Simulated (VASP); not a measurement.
# Co3SbS4 (I-42m) in VASP: single point with r2SCAN

Aim: the single point of Co3SbS4 with r2SCAN.

Everything below comes from runs of VASP 6.6.1. Logs are shortened: lines on timing, memory, paths and dates and some standing lists are left out, and cuts for length are marked.

### 1 Starting point

Symmetry: I-42m, No. 121, tetragonal system. The conventional cell has a = 5.282 Å, b = 5.282 Å, c = 9.958 Å, α = 90.00°, β = 90.00°, γ = 90.00°. Around Co (site symmetry -42m) lie 4 S at 2.14 Å. Co (site symmetry -4) is surrounded by 4 S at 2.16 Å. Sb (site symmetry -42m) is surrounded by 4 S at 2.61 Å. Around S (site symmetry m) lie 3 Co at 2.14 to 2.16 Å.

The cell was built by a generator and needn't be a form met in nature.

### 2 Single point, r2SCAN

File POSCAR:

```
Co3SbS4
1.0
    0.0000000000      5.2820230260      0.0000000000
    5.2820230260      0.0000000000      0.0000000000
    2.6410115130      2.6410115130     -4.9789132334
Co Sb S
3 1 4
Direct
    0.5000000000      0.5000000000      0.0000000000
    0.7500000000      0.2500000000      0.5000000000
    0.2500000000      0.7500000000      0.5000000000
    0.0000000000      0.0000000000      0.0000000000
    0.4353552179      0.4353552179      0.7084908959
    0.5646447821      0.1438461138      0.2915091041
    0.8561538862      0.8561538862      0.7084908959
    0.1438461138      0.5646447821      0.2915091041
```

File INCAR.step1:

```
SYSTEM = Co3SbS4
PREC = Accurate
ENCUT = 520
ISMEAR = 1
SIGMA = 0.1363
LREAL = .False.
LASPH = .True.
NELM = 100
NBANDS = 38
GGA = PE
ALGO = Normal
EDIFF = 1E-4
LWAVE = .True.
LCHARG = .False.
```

File INCAR.step2:

```
SYSTEM = Co3SbS4
PREC = Accurate
ENCUT = 520
EDIFF = 1E-6
ISMEAR = 1
SIGMA = 0.1363
LREAL = .False.
LASPH = .True.
NELM = 100
ALGO = Normal
ISIF = 2
LWAVE = .False.
LCHARG = .False.
METAGGA = R2SCAN
LMIXTAU = .True.
NBANDS = 38
ISTART = 1
```

File KPOINTS:

```
Automatic mesh
0
Gamma
  4 4 4
  0 0 0
```

Potentials or basis: VASP PAW PBE potentials, release 64 (Co, Sb, S).

Run with:

```
> cat potpaw_PBE.64/Co/POTCAR potpaw_PBE.64/Sb/POTCAR potpaw_PBE.64/S/POTCAR > POTCAR
> cp INCAR.step1 INCAR
> mpirun -np 1 vasp_std > vasp.out
> cp INCAR.step2 INCAR
> mpirun -np 1 vasp_std > vasp.out
```

OUTCAR:

```text
SYSTEM = Co3SbS4
   PREC = Accurate
   ENCUT = 520
   EDIFF = 1E-6
   ISMEAR = 1
   LREAL = .False.
   LASPH = .True.
   NELM = 100
   ISIF = 2
   METAGGA = R2SCAN
   ISTART = 1

 ion  position               nearest neighbor table
   1  0.500  0.500  0.000-   5 2.14   6 2.14   8 2.14   7 2.14
   2  0.750  0.250  0.500-   7 2.16   8 2.16   5 2.16   6 2.16
   3  0.250  0.750  0.500-   6 2.16   7 2.16   5 2.16   8 2.16
   4  0.000  0.000  0.000-   7 2.61   6 2.61   8 2.61   5 2.61
   5  0.435  0.435  0.708-   1 2.14   2 2.16   3 2.16   4 2.61
   6  0.565  0.144  0.292-   1 2.14   3 2.16   2 2.16   4 2.61
   7  0.856  0.856  0.708-   1 2.14   2 2.16   3 2.16   4 2.61
   8  0.144  0.565  0.292-   1 2.14   2 2.16   3 2.16   4 2.61

  LATTYP: Found a body centered tetragonal cell.
 ALAT       =     5.2820230260
 C/A-ratio  =     1.8852296587

  Lattice vectors:

 A1 = (  -2.6410115130,   2.6410115130,   4.9789132334)
 A2 = (   2.6410115130,  -2.6410115130,   4.9789132334)
 A3 = (   2.6410115130,   2.6410115130,  -4.9789132334)

Analysis of symmetry for initial positions (statically):
=====================================================================
 Subroutine PRICEL returns:
 Original cell was already a primitive cell.

 Routine SETGRP: Setting up the symmetry group for a
 body centered tetragonal supercell.

 Subroutine GETGRP returns: Found  8 space group operations
 (whereof  8 operations were pure point group operations)
 out of a pool of 16 trial point group operations.

The static configuration has the point symmetry D_2d.

Analysis of symmetry for dynamics (positions and initial velocities):
=====================================================================
 Subroutine PRICEL returns:
 Original cell was already a primitive cell.

 Routine SETGRP: Setting up the symmetry group for a
 body centered tetragonal supercell.

 Subroutine GETGRP returns: Found  8 space group operations
 (whereof  8 operations were pure point group operations)
 out of a pool of 16 trial point group operations.

The dynamic configuration has the point symmetry D_2d.

 Subroutine INISYM returns: Found  8 space group operations
 (whereof  8 operations are pure point group operations),
 and found     1 'primitive' translations

----------------------------------------------------------------------------------------

                                     Primitive cell

  volume of cell :     138.9105

  direct lattice vectors                    reciprocal lattice vectors
     0.000000000  5.282023026  0.000000000     0.000000000  0.189321401  0.100423521
     5.282023026  0.000000000  0.000000000     0.189321401  0.000000000  0.100423521
     2.641011513  2.641011513 -4.978913233     0.000000000  0.000000000 -0.200847043

  length of vectors
     5.282023026  5.282023026  6.224103197     0.214306968  0.214306968  0.200847043

  position of ions in fractional coordinates (direct lattice)
     0.500000000  0.500000000  0.000000000
     0.750000000  0.250000000  0.500000000
     0.250000000  0.750000000  0.500000000
     0.000000000  0.000000000  0.000000000
     0.435355218  0.435355218  0.708490896
     0.564644782  0.143846114  0.291509104
     0.856153886  0.856153886  0.708490896
     0.143846114  0.564644782  0.291509104

  ion indices of the primitive-cell ions
   primitive index   ion index
                 1           1
                 2           2
                 3           3
                 4           4
                 5           5
                 6           6
                 7           7
                 8           8

----------------------------------------------------------------------------------------

 KPOINTS: Automatic mesh

Automatic generation of k-mesh.
 Grid dimensions read from file:
 generate k-points for:    4    4    4

 Generating k-lattice:

  Cartesian coordinates                     Fractional coordinates (reciprocal lattice)
     0.000000000  0.047330350  0.025105880     0.250000000  0.000000000  0.000000000
     0.047330350  0.000000000  0.025105880     0.000000000  0.250000000  0.000000000
     0.000000000  0.000000000 -0.050211761     0.000000000  0.000000000  0.250000000

  Length of vectors
     0.053576742  0.053576742  0.050211761

  Shift w.r.t. Gamma in fractional coordinates (k-lattice)
     0.000000000  0.000000000  0.000000000

 Subroutine IBZKPT returns following result:
 ===========================================

 Found     13 irreducible k-points:

 Following reciprocal coordinates:
            Coordinates               Weight
  0.000000  0.000000  0.000000      1.000000
  0.250000  0.000000  0.000000      8.000000
  0.500000  0.000000  0.000000      4.000000
  0.250000  0.250000  0.000000      8.000000
  0.500000  0.250000  0.000000     16.000000
 -0.250000  0.250000  0.000000      4.000000
  0.500000  0.500000  0.000000      2.000000
  0.000000  0.000000  0.250000      2.000000
  0.500000  0.000000  0.250000      4.000000
 -0.250000  0.000000  0.250000      8.000000
  0.500000  0.500000  0.250000      2.000000
 -0.250000 -0.250000  0.250000      4.000000
  0.000000  0.000000  0.500000      1.000000
   k-points           NKPTS =     13   k-points in BZ     NKDIM =     13   number of bands    NBANDS=     38
   number of dos      NEDOS =    301   number of ions     NIONS =      8
   total plane-waves  NPLWV =  76800
   dimension x,y,z NGX =    40 NGY =   40 NGZ =   48
   dimension x,y,z NGXF=    80 NGYF=   80 NGZF=   96
   ions per type =               3   1   4
   NGX,Y,Z   is equivalent  to a cutoff of  12.59, 12.59, 12.82 a.u.
   NGXF,Y,Z  is equivalent  to a cutoff of  25.18, 25.18, 25.64 a.u.
 SYSTEM =  Co3SbS4
   PREC   = accura    normal or accurate (medium, high low for compatibility)
   ISTART =      1    job   : 0-new  1-cont  2-samecut
   ICHARG =      0    charge: 1-file 2-atom 10-const
   ISPIN  =      1    spin polarized calculation?
   LNONCOLLINEAR =      F non collinear calculations
   LSORBIT =      F    spin-orbit coupling
   LASPH  =      T    aspherical Exc in radial PAW
   ENCUT  =  520.0 eV  38.22 Ry    6.18 a.u.   9.82  9.82 11.57*2*pi/ulx,y,z
   NELM   =    100;   NELMIN=  2; NELMDL=  0     # of ELM steps
   EDIFF  = 0.1E-05   stopping-criterion for ELM
   LREAL  =      F    real-space projection
[... 7 lines left out ...]
   TEBEG  =    0.0;   TEEND  =   0.0 temperature during run
   PSTRESS=    0.0 pullay stress
   NELECT =      56.0000    total number of electrons
   NUPDOWN=      -1.0000    fix difference up-down
   EMIN   =  10.00;   EMAX   =-10.00  energy-range for DOS
   EFERMI =   0.00;   METHOD = LEGACY
   ISMEAR =     1;   SIGMA  =   0.14  broadening in eV -4-tet -1-fermi 0-gaus
   EFERMI_NEDOS =   21; number of points for ismear=-14 and -15
   IALGO  =     38    algorithm
   IMIX   =      4    mixing-type and parameters
     AMIX     =   0.40;   BMIX     =  1.00
     AMIX_MAG =   1.60;   BMIX_MAG =  1.00
  volume/ion in A,a.u.               =      17.36       117.18
  Fermi-wavevector in a.u.,A,eV,Ry     =   1.209370  2.285378 19.899546  1.462575
  Thomas-Fermi vector in A             =   2.344949
   LORBIT       =      0    0 simple, 1 ext, 2 COOP (PROOUT), +10 PAW based schemes
   METAGGA = R2SCAN    functional components
   LHFCALC =     F    Hartree Fock is set to
   AEXX    =    0.0000 exact exchange contribution
   IVDW    =     0    specifies the selected vdW correction
   LEPSILON=     F    determine dielectric tensor
   LRPA    =     F    only Hartree local field effects (RPA)
 non-spin polarized calculation
 Methfessel and Paxton  Order N= 1 SIGMA  =   0.14
  energy-cutoff  :      520.00
  volume of cell :      138.91
 maximum number of plane-waves:      3766
   NGX = 19   NGY = 19   NGZ = 23

 number of electron      55.9999989 magnetization

 Free energy of the ion-electron system (eV)
  ---------------------------------------------------
  ext. energy  EPLUGINS =         0.00000000
  ---------------------------------------------------
  free energy    TOTEN  =       -98.32197893 eV

  energy without entropy =      -98.31257445  energy(sigma->0) =      -98.31884410

 E-fermi :   7.2691     XC(G=0): -11.1861

 val. band max:        7.2690088272   @ k =   0.5000   0.5000   0.0000
 cond. band min:       7.2978970780   @ k =   0.0000   0.0000   0.0000
 fundamental gap:      0.0288882508
 Fermi energy:         7.2690759118

 k-point     1 :       0.0000    0.0000    0.0000
  band No.  band energies     occupation
      1      -9.0377      2.00000
      2      -7.1075      2.00000
      3      -7.1075      2.00000
      4      -7.0984      2.00000
      5      -2.7290      2.00000
      6       0.2377      2.00000
[... 30 lines left out ...]
     37      12.3477      0.00000
     38      13.9465      0.00000

 k-point     2 :       0.2500    0.0000    0.0000
  band No.  band energies     occupation
      1      -8.7699      2.00000
      2      -7.3840      2.00000
      3      -7.2443      2.00000
      4      -7.1106      2.00000
      5      -2.6695      2.00000
      6       0.4105      2.00000
[... 30 lines left out ...]
     37      13.0067      0.00000
     38      13.2320      0.00000

 k-point     3 :       0.5000    0.0000    0.0000
  band No.  band energies     occupation
      1      -8.0898      2.00000
      2      -8.0772      2.00000
      3      -7.3511      2.00000
      4      -7.1613      2.00000
      5      -2.5542      2.00000
      6       0.6440      2.00000
[... 30 lines left out ...]
     37      13.1468      0.00000
     38      13.2812      0.00000

 k-point     4 :       0.2500    0.2500    0.0000
  band No.  band energies     occupation
      1      -8.4353      2.00000
      2      -7.5423      2.00000
      3      -7.3290      2.00000
      4      -7.3140      2.00000
      5      -2.7744      2.00000
      6       0.2648      2.00000
[... 30 lines left out ...]
     37      12.8030      0.00000
     38      13.5572      0.00000
[... 252 lines left out ...]
      4      -7.4922      2.00000
      5      -2.9967      2.00000
      6       0.0691      2.00000
[... 30 lines left out ...]
     37      12.6820      0.00000
     38      13.3491      0.00000

 k-point    12 :      -0.2500   -0.2500    0.2500
  band No.  band energies     occupation
      1      -8.0361      2.00000
      2      -7.8212      2.00000
      3      -7.5257      2.00000
      4      -7.3361      2.00000
      5      -2.8186      2.00000
      6       0.3998      2.00000
[... 30 lines left out ...]
     37      12.5806      0.00000
     38      13.5509      0.00000

 k-point    13 :       0.0000    0.0000    0.5000
  band No.  band energies     occupation
      1      -8.2962      2.00000
      2      -8.0663      2.00000
      3      -7.1350      2.00000
      4      -7.1350      2.00000
      5      -3.1306      2.00000
      6       0.5131      2.00000
[... 30 lines left out ...]
     37      12.7688      0.00000
     38      12.8045      0.00000

------------------------ aborting loop because EDIFF is reached ----------------------------------------

  FORCE on cell =-STRESS in cart. coord.  units (eV):
  Direction    XX          YY          ZZ          XY          YZ          ZX
  --------------------------------------------------------------------------------------
  -------------------------------------------------------------------------------------
  Total        0.0499503      0.0499503      0.0623971      0.0000000      0.0000000      0.0000000
  in kB        0.5761207      0.5761207      0.7196804      0.0000000      0.0000000      0.0000000
  external PRESSURE =       0.6239739 kB  Pullay stress =       0.0000000 kB

 VOLUME and BASIS-vectors are now :
 -----------------------------------------------------------------------------
  energy-cutoff  :      520.00
  volume of cell :      138.91
      direct lattice vectors                 reciprocal lattice vectors
     0.000000000  5.282023026  0.000000000     0.000000000  0.189321401  0.100423521
     5.282023026  0.000000000  0.000000000     0.189321401  0.000000000  0.100423521
     2.641011513  2.641011513 -4.978913233     0.000000000  0.000000000 -0.200847043

 POSITION                                       TOTAL-FORCE (eV/Angst)
 -----------------------------------------------------------------------------------
      2.64101      2.64101      0.00000        -0.000000     -0.000000      0.000000
      2.64101      5.28202     -2.48946        -0.000000     -0.000000      0.000000
      5.28202      2.64101     -2.48946        -0.000000     -0.000000      0.000000
      0.00000      0.00000      0.00000        -0.000000     -0.000000      0.000000
      4.17069      4.17069     -3.52751        -0.007483     -0.007483      0.001796
      1.52968      3.75235     -1.45140        -0.007483      0.007483     -0.001796
      6.39336      6.39336     -3.52751         0.007483      0.007483      0.001796
      3.75235      1.52968     -1.45140         0.007483     -0.007483     -0.001796
 -----------------------------------------------------------------------------------
    total drift:                               -0.000072     -0.000072      0.000041

  FREE ENERGIE OF THE ION-ELECTRON SYSTEM (eV)
  ---------------------------------------------------
  free  energy   TOTEN  =       -98.3219789327 eV

  energy  without entropy=      -98.3125744468  energy(sigma->0) =      -98.31884410
```

Run time: 2.3 min. Hardware: 1 thread of Intel Xeon 6975P-C (Granite Rapids), shared host; peak memory 0.31 GiB.

Results:

```yaml
Free_energy: -98.3220 eV
Pressure: 0.1 GPa
Largest_force: 0.011 eV/Å
Band_gap_on_the_k_mesh: none (metal or under the smearing width)
```

Forces in eV/Å, atoms in the order of the input:
```
Co   0.000  0.000  0.000
Co   0.000  0.000  0.000
Co   0.000  0.000  0.000
Sb   0.000  0.000  0.000
S   -0.007 -0.007  0.002
S   -0.007  0.007 -0.002
S    0.007  0.007  0.002
S    0.007 -0.007 -0.002
```

Caveat: the PAW data sets were made with another functional, which shifts forces and pressure a little; the run has no spin polarisation. Spin polarisation is off, so any magnetic state and its effect on volume and gap are missing.
